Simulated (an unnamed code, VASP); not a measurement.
## PdS2 in two plane-wave programs

One calculation is typed for both programs; each brings its own data sets and cutoff. How far apart do they land? The cell is taken from a series of runs on this material, whose earlier steps may have relaxed, scaled, displaced or heated it; both programs get it as it stands.

Program: the unnamed code. Level of theory: plane waves, with VASP 6.6.1 beside it; zone-centre phonons at PBEsol. Results are calculated unless marked as measured.

### Step 1. The structure

The cell holds 3 atoms: 1 Pd and 2 S. Its edges and angles: a = 3.828 Å, b = 3.828 Å, c = 30.000 Å, α = 90.0°, β = 90.0°, γ = 120.0°. Vacuum lies along c.

### Step 2. VASP: zone-centre phonons, PBEsol

Second derivatives magnify differences that forces hide, and they need a tight electronic threshold.

Lines of VASP's logs that name or quote its potential files are left out.

INCAR

```
SYSTEM = PdS2
PREC = Accurate
ENCUT = 500
EDIFF = 1E-08
NELM = 200
ISMEAR = 0
SIGMA = 0.05
LREAL = .FALSE.
ALGO = Normal
GGA = PS
NBANDS = 18
ISPIN = 2
MAGMOM = 0 0 0
LASPH = .TRUE.
LMAXMIX = 4
LORBIT = 11
LWAVE = .FALSE.
LCHARG = .FALSE.
ISIF = 2
IBRION = 8
GGA_COMPAT = .FALSE.
NELMDL = -8
KPAR = 2
```

POSCAR

```
PdS2
1.0
    3.8276359963      0.0000000000      0.0000000000
   -1.9138179982      3.3148300093      0.0000000000
    0.0000000000      0.0000000000     30.0000000000
Pd S
1 2
Direct
    0.3333333333      0.6666666667      0.3333333333
    0.6666666666      0.3333333334      0.3679734374
    0.6666666666      0.3333333334      0.2986932291
```

KPOINTS

```
Automatic mesh
0
Gamma
12 12 1
0 0 0
```

The projector-augmented-wave data sets are Pd and S (PBE family, release 64).

Started as:

```sh
> mpirun -np 2 vasp_std
```

Numbers of over 12 decimals in the logs are rounded to 6 here.

The log of the run:

```text
[banner, memory and clock lines left out]
running    2 mpi-ranks, on    1 nodes
 distrk:  each k-point on    1 cores,    2 groups
 distr:  one band on    1 cores,    1 groups

 POSCAR found type information on POSCAR PdS
 POSCAR found :  2 types and       3 ions
|                                                                             |
|               ----> ADVICE to this user running VASP <----                  |
|                                                                             |
|     You enforced a specific xc type in the INCAR file but a different       |
|     [... a line on the potential file left out ...]
|     I HOPE YOU KNOW WHAT YOU ARE DOING!                                     |
|                                                                             |

 LDA part: xc-table for (Slater+PW92), standard interpolation
 POSCAR, INCAR and KPOINTS ok, starting setup
 FFT: planning ... GRIDC
 FFT: planning ... GRID_SOFT
 FFT: planning ... GRID
 WAVECAR not read
 entering main loop
       N       E                     dE             d eps       ncg     rms          rms(c)
DAV:   1     0.172330072426E+03    0.17233E+03   -0.65891E+03  1368   0.816E+02
DAV:   2     0.622699433500E+01   -0.16610E+03   -0.15572E+03  2112   0.160E+02
DAV:   3    -0.144454675916E+02   -0.20672E+02   -0.20429E+02  1756   0.688E+01
DAV:   4    -0.148916881246E+02   -0.44622E+00   -0.44356E+00  1796   0.122E+01
DAV:   5    -0.149029152164E+02   -0.11227E-01   -0.11221E-01  2034   0.187E+00
DAV:   6    -0.149032471268E+02   -0.33191E-03   -0.33190E-03  2046   0.294E-01
DAV:   7    -0.149032555251E+02   -0.83983E-05   -0.83978E-05  2120   0.366E-02
DAV:   8    -0.149032558922E+02   -0.36707E-06   -0.36704E-06  2066   0.579E-03    0.170E+01
DAV:   9    -0.146938198773E+02    0.20944E+00   -0.15080E+00  1692   0.111E+01    0.106E+01
DAV:  10    -0.148170653365E+02   -0.12325E+00   -0.21030E+00  1828   0.140E+01    0.354E+00
DAV:  11    -0.145731824052E+02    0.24388E+00   -0.10936E+00  1628   0.899E+00    0.329E-01
DAV:  12    -0.145749477354E+02   -0.17653E-02   -0.38630E-02  1898   0.113E+00    0.253E-01
DAV:  13    -0.145736344132E+02    0.13133E-02   -0.35432E-03  1880   0.508E-01    0.150E-01
DAV:  14    -0.145732720023E+02    0.36241E-03   -0.13221E-03  1782   0.359E-01    0.569E-02
[...]
DAV:  26    -0.145744768549E+02   -0.62207E-05   -0.13632E-07  1602   0.123E-03    0.208E-04
DAV:  27    -0.145744798008E+02   -0.29459E-05   -0.64486E-08  1672   0.787E-04    0.172E-04
DAV:  28    -0.145744813023E+02   -0.15015E-05   -0.14505E-08  1452   0.402E-04    0.374E-04
DAV:  29    -0.145744825279E+02   -0.12256E-05   -0.10004E-08  1320   0.326E-04    0.664E-05
DAV:  30    -0.145744827398E+02   -0.21186E-06   -0.62211E-10  1420   0.128E-04    0.833E-05
DAV:  31    -0.145744829408E+02   -0.20103E-06   -0.21066E-10  1324   0.855E-05    0.300E-05
DAV:  32    -0.145744830131E+02   -0.72299E-07    0.31298E-11  1220   0.578E-05    0.200E-05
DAV:  33    -0.145744830215E+02   -0.83853E-08    0.29757E-10  1644   0.207E-05
   1 F= -.14574483E+02 E0= -.14573862E+02  d E =-.124203E-02  mag=     0.0000
 Linear response reoptimize wavefunctions to high precision
DAV:   1    -0.145744830371E+02   -0.15598E-07    0.28048E-10  1374   0.242E-05
DAV:   2    -0.145744830371E+02   -0.25466E-10    0.31486E-10  1396   0.689E-06
 Linear response DOF=           4
 Linear response progress:
  Degree of freedom:   1/  4
       N       E                     dE             d eps       ncg     rms          rms(c)
RMM:   1    -0.266321922277E+00   -0.26632E+00   -0.29658E-01 10002   0.314E+00
RMM:   2    -0.259900239061E+00    0.64217E-02   -0.98426E-03  8409   0.546E-01    0.238E-01
RMM:   3    -0.260274760356E+00   -0.37452E-03   -0.28777E-04  8217   0.103E-01    0.140E-01
RMM:   4    -0.261234080072E+00   -0.95932E-03   -0.25209E-04  9058   0.923E-02    0.280E-02
RMM:   5    -0.261198229341E+00    0.35851E-04   -0.10075E-05  9192   0.199E-02    0.117E-02
RMM:   6    -0.261193420490E+00    0.48089E-05   -0.12846E-06  9617   0.636E-03    0.184E-03
RMM:   7    -0.261184655519E+00    0.87650E-05   -0.42560E-07  9629   0.216E-03    0.869E-04
RMM:   8    -0.261180805910E+00    0.38496E-05   -0.90546E-07 10053   0.728E-04    0.190E-04
RMM:   9    -0.261180867883E+00   -0.61973E-07   -0.97523E-07 10098   0.368E-04    0.982E-05
RMM:  10    -0.261180875477E+00   -0.75941E-08   -0.36452E-07 10133   0.263E-04    0.427E-05
RMM:  11    -0.261180834405E+00    0.41072E-07   -0.34482E-07 10221   0.198E-04    0.178E-05
RMM:  12    -0.261180910736E+00   -0.76331E-07   -0.22201E-07 10014   0.188E-04    0.911E-06
RMM:  13    -0.261180967982E+00   -0.57247E-07   -0.23524E-07 10307   0.176E-04    0.401E-06
RMM:  14    -0.261180979875E+00   -0.11893E-07   -0.22086E-07 10414   0.170E-04    0.291E-06
RMM:  15    -0.261180985405E+00   -0.55301E-08   -0.22230E-07 10150   0.169E-04    0.139E-06
RMM:  16    -0.261180989119E+00   -0.37137E-08   -0.20726E-07 10381   0.168E-04    0.454E-07
RMM:  17    -0.261180988064E+00    0.10551E-08   -0.20091E-07  9804   0.168E-04    0.293E-07
RMM:  18    -0.261180987320E+00    0.74384E-09   -0.20705E-07  9733   0.168E-04    0.240E-07
RMM:  19    -0.261180986209E+00    0.11113E-08   -0.20002E-07  9898   0.168E-04    0.785E-08
 first order change of Fermi-energy  -0.57436E-04
 force on displaced ion       1 direction 1 :   3.891  -0.005   0.000
 Linear response progress:
  Degree of freedom:   2/  4
       N       E                     dE             d eps       ncg     rms          rms(c)
RMM:   1    -0.280004429776E+00   -0.28000E+00   -0.26419E-01  2575   0.300E+00
RMM:   2    -0.275338505337E+00    0.46659E-02   -0.75317E-03  2272   0.510E-01    0.226E-01
RMM:   3    -0.275461588786E+00   -0.12308E-03   -0.97718E-04  2504   0.146E-01    0.126E-01
RMM:   4    -0.275418655231E+00    0.42934E-04   -0.28304E-04  2448   0.721E-02    0.807E-02
RMM:   5    -0.275750474684E+00   -0.33182E-03   -0.90664E-05  2454   0.559E-02    0.818E-03
RMM:   6    -0.275752951606E+00   -0.24769E-05   -0.19971E-06  2486   0.839E-03    0.521E-03
RMM:   7    -0.275739613771E+00    0.13338E-04   -0.15967E-06  2460   0.591E-03    0.142E-03
RMM:   8    -0.275743191322E+00   -0.35776E-05   -0.37245E-07  2435   0.211E-03    0.959E-04
RMM:   9    -0.275741993112E+00    0.11982E-05   -0.28477E-07  2523   0.927E-04    0.233E-04
RMM:  10    -0.275742359995E+00   -0.36688E-06   -0.27397E-07  2547   0.333E-04    0.139E-04
RMM:  11    -0.275742753316E+00   -0.39332E-06   -0.29459E-07  2559   0.320E-04    0.778E-05
RMM:  12    -0.275743021591E+00   -0.26828E-06   -0.31131E-07  2668   0.357E-04    0.418E-05
RMM:  13    -0.275743192285E+00   -0.17069E-06   -0.35966E-07  2711   0.330E-04    0.220E-05
RMM:  14    -0.275743242540E+00   -0.50255E-07   -0.32404E-07  2737   0.222E-04    0.137E-05
[...]
RMM:  19    -0.275743237287E+00   -0.10606E-08   -0.35527E-07  2716   0.153E-04    0.197E-06
RMM:  20    -0.275743239383E+00   -0.20955E-08   -0.35379E-07  2698   0.150E-04    0.149E-06
RMM:  21    -0.275743240462E+00   -0.10798E-08   -0.35189E-07  2688   0.148E-04    0.664E-07
RMM:  22    -0.275743240951E+00   -0.48898E-09   -0.34162E-07  2656   0.145E-04    0.417E-07
RMM:  23    -0.275743241871E+00   -0.91920E-09   -0.34440E-07  2661   0.145E-04    0.229E-07
RMM:  24    -0.275743242008E+00   -0.13713E-09   -0.34323E-07  2586   0.145E-04    0.182E-07
RMM:  25    -0.275743241775E+00    0.23320E-09   -0.34409E-07  2492   0.145E-04    0.178E-07
RMM:  26    -0.275743241409E+00    0.36593E-09   -0.34089E-07  2485   0.145E-04    0.454E-08
 first order change of Fermi-energy   0.84827E-03
 force on displaced ion       1 direction 3 :   0.000   0.000  -0.682
 Linear response progress:
  Degree of freedom:   3/  4
       N       E                     dE             d eps       ncg     rms          rms(c)
RMM:   1    -0.106678536860E+00   -0.10668E+00   -0.21858E-02 13300   0.190E+00
RMM:   2    -0.100186704896E+00    0.64918E-02   -0.57046E-03  9123   0.411E-01    0.152E-01
RMM:   3    -0.100152272450E+00    0.34432E-04   -0.26396E-04  8748   0.921E-02    0.812E-02
RMM:   4    -0.100260045863E+00   -0.10777E-03   -0.59555E-05  9308   0.462E-02    0.171E-02
RMM:   5    -0.100287117174E+00   -0.27071E-04   -0.17776E-06  9842   0.108E-02    0.547E-03
RMM:   6    -0.100286092749E+00    0.10244E-05   -0.70531E-07  9990   0.355E-03    0.116E-03
RMM:   7    -0.100286463204E+00   -0.37045E-06    0.10649E-06 10190   0.101E-03    0.703E-04
RMM:   8    -0.100286684269E+00   -0.22107E-06   -0.20711E-07 10001   0.573E-04    0.202E-04
RMM:   9    -0.100286500478E+00    0.18379E-06    0.75722E-08 10119   0.287E-04    0.654E-05
RMM:  10    -0.100286437355E+00    0.63123E-07   -0.21746E-07 10167   0.188E-04    0.246E-05
RMM:  11    -0.100286444842E+00   -0.74874E-08   -0.64324E-08 10399   0.145E-04    0.123E-05
 first order change of Fermi-energy  -0.13959E-04
 force on displaced ion       2 direction 1 :  -0.823  -0.002  -0.003
 Linear response progress:
  Degree of freedom:   4/  4
       N       E                     dE             d eps       ncg     rms          rms(c)
RMM:   1    -0.136840361286E+00   -0.13684E+00   -0.17586E-03  3231   0.182E+00
RMM:   2    -0.134430652761E+00    0.24097E-02   -0.31998E-03  2343   0.327E-01    0.489E-01
RMM:   3    -0.134484576891E+00   -0.53924E-04   -0.87181E-04  2523   0.149E-01    0.278E-01
RMM:   4    -0.134759216095E+00   -0.27464E-03   -0.10200E-03  2597   0.145E-01    0.138E-01
RMM:   5    -0.134561150960E+00    0.19807E-03   -0.37658E-04  2562   0.920E-02    0.133E-02
RMM:   6    -0.134496558018E+00    0.64593E-04   -0.16026E-05  2531   0.186E-02    0.446E-03
RMM:   7    -0.134497088730E+00   -0.53071E-06   -0.49053E-07  2561   0.457E-03    0.256E-03
RMM:   8    -0.134502674505E+00   -0.55858E-05   -0.90855E-08  2495   0.160E-03    0.131E-03
RMM:   9    -0.134505086494E+00   -0.24120E-05   -0.50842E-08  2534   0.133E-03    0.336E-04
RMM:  10    -0.134505610019E+00   -0.52352E-06   -0.15703E-08  2589   0.374E-04    0.143E-04
RMM:  11    -0.134506944096E+00   -0.13341E-05   -0.29046E-08  2567   0.370E-04    0.828E-05
RMM:  12    -0.134508733273E+00   -0.17892E-05   -0.14389E-07  2683   0.355E-04    0.613E-05
RMM:  13    -0.134509606807E+00   -0.87353E-06   -0.23113E-07  2714   0.261E-04    0.417E-05
RMM:  14    -0.134509978490E+00   -0.37168E-06   -0.26743E-08  2738   0.226E-04    0.217E-05
[...]
RMM:  30    -0.134510271909E+00    0.30980E-11    0.23696E-07  2664   0.779E-05    0.153E-07
RMM:  31    -0.134510271871E+00    0.38654E-10    0.23515E-07  2695   0.779E-05    0.195E-07
RMM:  32    -0.134510271970E+00   -0.99350E-10    0.23394E-07  2738   0.779E-05    0.237E-07
RMM:  33    -0.134510272080E+00   -0.11002E-09    0.23617E-07  2772   0.779E-05    0.255E-07
RMM:  34    -0.134510271942E+00    0.13752E-09    0.23375E-07  2781   0.779E-05    0.342E-07
RMM:  35    -0.134510271943E+00   -0.81711E-12    0.23506E-07  2802   0.779E-05    0.333E-07
RMM:  36    -0.134510271887E+00    0.55787E-10    0.23391E-07  2809   0.779E-05    0.389E-07
RMM:  37    -0.134510271922E+00   -0.34468E-10    0.23512E-07  2797   0.779E-05    0.385E-07
 first order change of Fermi-energy  -0.10573E+01
 force on displaced ion       2 direction 3 :   0.000   0.000 -13.516
 Linear response finished
```

Hardware: 2 MPI ranks of Intel Xeon 6975P-C (Granite Rapids), shared host.

From OUTCAR (step 2):

```text
ion  position               nearest neighbor table
   1  0.333  0.667  0.333-   2 2.44   2 2.44   2 2.44   3 2.44   3 2.44   3 2.44
   2  0.667  0.333  0.368-   3 2.08   1 2.44   1 2.44   1 2.44
   3  0.667  0.333  0.299-   2 2.08   1 2.44   1 2.44   1 2.44

  LATTYP: Found a hexagonal cell.
 ALAT       =     3.8276359963
 C/A-ratio  =     7.8377358842

 Subroutine GETGRP returns: Found 12 space group operations
 (whereof  6 operations were pure point group operations)

The static configuration has the point symmetry C_3v.
 The point group associated with its full space group is D_3h.

 Found     19 irreducible k-points:

   k-points           NKPTS =     19   k-points in BZ     NKDIM =     19   number of bands    NBANDS=     18

   dimension x,y,z NGX =    28 NGY =   28 NGZ =  224
   dimension x,y,z NGXF=    56 NGYF=   56 NGZF=  448

   ENCUT  =  500.0 eV  36.75 Ry    6.06 a.u.   6.98  6.98 54.70*2*pi/ulx,y,z

   NELECT =      22.0000    total number of electrons

 k-points in reciprocal lattice and weights: Automatic mesh
   0.00000000  0.00000000  0.00000000       0.007
   0.08333333  0.00000000  0.00000000       0.042
   0.16666667  0.00000000  0.00000000       0.042
   0.25000000  0.00000000  0.00000000       0.042
   0.33333333 -0.00000000  0.00000000       0.042
   0.41666667  0.00000000  0.00000000       0.042
   0.50000000  0.00000000  0.00000000       0.021
   0.08333333  0.08333333  0.00000000       0.042
   0.16666667  0.08333333  0.00000000       0.083
[...]
0.33333333  0.25000000  0.00000000       0.083
   0.33333333  0.33333333  0.00000000       0.014

 average (electrostatic) potential at core
       1 -83.4466       2 -95.7505       3 -95.7505

  Total       -0.0281538     -0.0281538     -0.2034572      0.0000000      0.0000000      0.0000000
  in kB       -0.1185042     -0.1185042     -0.8563879      0.0000000      0.0000000      0.0000000
  external PRESSURE =      -0.3644655 kB  Pullay stress =       0.0000000 kB

  energy-cutoff  :      500.00
  volume of cell :      380.64
      direct lattice vectors                 reciprocal lattice vectors
     3.827635996  0.000000000  0.000000000     0.261257863  0.150837297  0.000000000
    -1.913817998  3.314830009  0.000000000     0.000000000  0.301674595  0.000000000
     0.000000000  0.000000000 30.000000000     0.000000000  0.000000000  0.033333333

 POSITION                                       TOTAL-FORCE (eV/Angst)
 -----------------------------------------------------------------------------------
     -0.00000      2.20989     10.00000         0.000000     -0.000000      0.000000
      1.91382      1.10494     11.03920        -0.000000      0.000000     -0.086290
      1.91382      1.10494      8.96080        -0.000000      0.000000      0.086290
 -----------------------------------------------------------------------------------
    total drift:                                0.000000     -0.000000     -0.000036

 Eigenvectors and eigenvalues of the dynamical matrix
 ----------------------------------------------------

   1 f  =   14.267757 THz    89.646962 2PiTHz  475.921148 cm-1    59.006675 meV
             X         Y         Z           dx          dy          dz
     -0.000000  2.209887 10.000000    -0.000000   -0.000000   -0.000000
      1.913818  1.104943 11.039203     0.000000    0.000000   -0.707107
      1.913818  1.104943  8.960797    -0.000000   -0.000000    0.707107

   2 f  =    5.250078 THz    32.987213 2PiTHz  175.123753 cm-1    21.712568 meV
             X         Y         Z           dx          dy          dz
     -0.000000  2.209887 10.000000    -0.000000   -0.000000    0.000000
      1.913818  1.104943 11.039203    -0.229090    0.668968   -0.000000
      1.913818  1.104943  8.960797     0.229090   -0.668968   -0.000000

   3 f  =    5.250078 THz    32.987213 2PiTHz  175.123753 cm-1    21.712568 meV
             X         Y         Z           dx          dy          dz
     -0.000000  2.209887 10.000000     0.000000   -0.000000    0.000000
      1.913818  1.104943 11.039203     0.668968    0.229090   -0.000000
      1.913818  1.104943  8.960797    -0.668968   -0.229090   -0.000000

   4 f  =    2.008262 THz    12.618283 2PiTHz   66.988416 cm-1     8.305501 meV
             X         Y         Z           dx          dy          dz
     -0.000000  2.209887 10.000000     0.000000    0.000000   -0.623117
      1.913818  1.104943 11.039203     0.000000    0.000000    0.553048
      1.913818  1.104943  8.960797     0.000000    0.000000    0.553048

   5 f  =    0.014465 THz     0.090883 2PiTHz    0.482485 cm-1     0.059821 meV
             X         Y         Z           dx          dy          dz
     -0.000000  2.209887 10.000000     0.396555   -0.685258   -0.000000
      1.913818  1.104943 11.039203     0.216353   -0.373863   -0.000000
      1.913818  1.104943  8.960797     0.216353   -0.373863   -0.000000

   6 f  =    0.014465 THz     0.090883 2PiTHz    0.482485 cm-1     0.059821 meV
             X         Y         Z           dx          dy          dz
     -0.000000  2.209887 10.000000    -0.685258   -0.396555   -0.000000
      1.913818  1.104943 11.039203    -0.373863   -0.216353   -0.000000
      1.913818  1.104943  8.960797    -0.373863   -0.216353   -0.000000

   7 f/i=    0.025315 THz     0.159056 2PiTHz    0.844405 cm-1     0.104693 meV
             X         Y         Z           dx          dy          dz
     -0.000000  2.209887 10.000000    -0.000000    0.000000   -0.782128
      1.913818  1.104943 11.039203    -0.000000    0.000000   -0.440610
      1.913818  1.104943  8.960797    -0.000000    0.000000   -0.440610

   8 f/i=    4.893716 THz    30.748122 2PiTHz  163.236782 cm-1    20.238772 meV
             X         Y         Z           dx          dy          dz
     -0.000000  2.209887 10.000000    -0.577923   -0.197914    0.000000
      1.913818  1.104943 11.039203     0.529641    0.181379   -0.000000
      1.913818  1.104943  8.960797     0.529641    0.181379   -0.000000

   9 f/i=    4.893716 THz    30.748122 2PiTHz  163.236782 cm-1    20.238772 meV
             X         Y         Z           dx          dy          dz
     -0.000000  2.209887 10.000000     0.197914   -0.577923   -0.000000
      1.913818  1.104943 11.039203    -0.181379    0.529641   -0.000000
      1.913818  1.104943  8.960797    -0.181379    0.529641   -0.000000

 ELASTIC MODULI CONTR FROM IONIC RELAXATION (kBar)
 Direction    XX          YY          ZZ          XY          YZ          ZX
 --------------------------------------------------------------------------------
 XX         -31.4911    -31.4911    -87.7267      0.0000      0.0000      0.0000
 YY         -31.4911    -31.4911    -87.7267      0.0000     -0.0000     -0.0000
 ZZ         -87.7267    -87.7267   -244.3852      0.0000      0.0000      0.0000
 XY           0.0000      0.0000      0.0000      0.0000      0.0000      0.0000
 YZ           0.0000     -0.0000      0.0000      0.0000    -37.3287      0.0000
 ZX           0.0000     -0.0000      0.0000     -0.0000      0.0000    -27.7231
 --------------------------------------------------------------------------------

 magnetization (x)
# of ion       s       p       d       tot
------------------------------------------
    1       -0.000   0.000  -0.000  -0.000
    2       -0.000   0.000   0.000   0.000
    3       -0.000   0.000   0.000   0.000
--------------------------------------------------
tot         -0.000   0.000  -0.000  -0.000
```

(Part 1 of 2 ends here.)

[Lines on the potential files, build, host, timing and source positions are cut from VASP's logs without a mark.]

[Logs are printed without paths, hosts, clocks, repeated set-up lines and the standing remarks that a program may print on its own settings, such as how far it seeks lower states.]

[Hosts, paths, dates, database ids (printed as entryN), source tags and the programs' standing remarks are cut or masked in the printed files.]
